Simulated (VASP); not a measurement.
Output of a VASP run:

**OSZICAR**
```
       N       E                     dE             d eps       ncg     rms          rms(c)
DAV:   1     0.461818652154E+02    0.46182E+02   -0.60725E+03   638   0.117E+03
DAV:   2    -0.351292213647E+02   -0.81311E+02   -0.77919E+02   924   0.301E+02
DAV:   3    -0.420461228487E+02   -0.69169E+01   -0.68352E+01  1012   0.688E+01
DAV:   4    -0.421625235473E+02   -0.11640E+00   -0.11620E+00  1043   0.839E+00
DAV:   5    -0.421639108916E+02   -0.13873E-02   -0.13866E-02  1023   0.803E-01    0.168E+01
DAV:   6    -0.404975095440E+02    0.16664E+01   -0.15373E+00  1030   0.138E+01    0.105E+01
DAV:   7    -0.403402349944E+02    0.15727E+00   -0.34297E-01   932   0.591E+00    0.255E+00
DAV:   8    -0.405696455850E+02   -0.22941E+00   -0.39337E-01   985   0.775E+00    0.139E+00
DAV:   9    -0.403797583980E+02    0.18989E+00   -0.29323E-01   965   0.540E+00    0.125E+00
DAV:  10    -0.405005203551E+02   -0.12076E+00   -0.10281E-01   959   0.324E+00    0.262E-01
DAV:  11    -0.405023872927E+02   -0.18669E-02   -0.32602E-03   851   0.655E-01    0.205E-01
DAV:  12    -0.405019044178E+02    0.48287E-03   -0.17490E-03   903   0.472E-01    0.327E-02
DAV:  13    -0.405014758756E+02    0.42854E-03   -0.37524E-04   766   0.256E-01    0.328E-02
DAV:  14    -0.405015829078E+02   -0.10703E-03   -0.80519E-05   795   0.118E-01    0.133E-02
DAV:  15    -0.405015826608E+02    0.24702E-06   -0.53797E-06  1024   0.270E-02    0.680E-03
DAV:  16    -0.405015848919E+02   -0.22311E-05   -0.47802E-07   812   0.804E-03    0.908E-04
DAV:  17    -0.405015834201E+02    0.14718E-05   -0.62187E-07   931   0.777E-03    0.226E-03
DAV:  18    -0.405015839028E+02   -0.48268E-06   -0.42294E-08   493   0.274E-03    0.208E-03
DAV:  19    -0.405015834447E+02    0.45812E-06   -0.61762E-08   499   0.341E-03    0.858E-04
DAV:  20    -0.405015835159E+02   -0.71217E-07   -0.15756E-08   445   0.248E-03
   1 F= -.40501584E+02 E0= -.40501584E+02  d E =-.202260E-10
```

OUTCAR:
```
------------------------ aborting loop because EDIFF is reached ----------------------------------------
  FORCE on cell =-STRESS in cart. coord.  units (eV):
  Direction    XX          YY          ZZ          XY          YZ          ZX
  --------------------------------------------------------------------------------------
  Total        0.6336445      0.6336445      0.6336445      0.0000000     -0.0000000      0.0000000
  in kB       20.9026596     20.9026596     20.9026596      0.0000000     -0.0000000      0.0000000
  external PRESSURE =      20.9026596 kB  Pullay stress =       0.0000000 kB
  volume of cell :       48.57
      direct lattice vectors                 reciprocal lattice vectors
     0.000000000  2.895842322  2.895842322    -0.172661335  0.172661335  0.172661335
     2.895842322  0.000000000  2.895842322     0.172661335 -0.172661335  0.172661335
     2.895842322  2.895842322  0.000000000     0.172661335  0.172661335 -0.172661335
 POSITION                                       TOTAL-FORCE (eV/Angst)
 -----------------------------------------------------------------------------------
      0.00000      0.00000      0.00000        -0.000000      0.000000     -0.000000
      2.89584      2.89584      2.89584         0.000000     -0.000000      0.000000
 -----------------------------------------------------------------------------------
    total drift:                               -0.000000      0.000000      0.000000
  FREE ENERGIE OF THE ION-ELECTRON SYSTEM (eV)
  ---------------------------------------------------
  free  energy   TOTEN  =       -40.5015835159 eV

  energy  without entropy=      -40.5015835159  energy(sigma->0) =      -40.50158352
```
(Selected blocks of OUTCAR.)

### POSCAR
```
EuS
1
    0.0000000000     2.8958423222     2.8958423222
    2.8958423222     0.0000000000     2.8958423222
    2.8958423222     2.8958423222     0.0000000000
Eu S
1 1
Direct
  0.0000000000   0.0000000000   0.0000000000
  0.5000000000   0.5000000000   0.5000000000
```

Write an INCAR and KPOINTS that could have produced this output.

Several could match; the one computed here: the input of the run itself, r2SCAN meta-GGA, plane waves, VASP's PBE PAW potentials (set 64).

**INCAR**
```
SYSTEM=EuS
PREC=Accurate; ENCUT=520; LREAL=F
LASPH=T
EDIFF=1E-7; NELM=100; ALGO=Normal
LMAXMIX=6; LMIXTAU=T
ISMEAR=0; SIGMA=0.05
METAGGA=R2SCAN
ISIF=2
LWAVE=F; LCHARG=F
```

**KPOINTS**
```
Automatic mesh
0
Gamma
8 8 8
0 0 0
```

POTCAR, in this order: Eu_2 S (PBE.64 set). Program: vasp_std.

The 4f electrons are frozen in the core of the lanthanide potential, so 4f levels, which can set the real gap, and their magnetism are missing.

The compound is EuS in the rock salt structure. This cell is one point of a volume scan, at 0.97 of the reference volume.
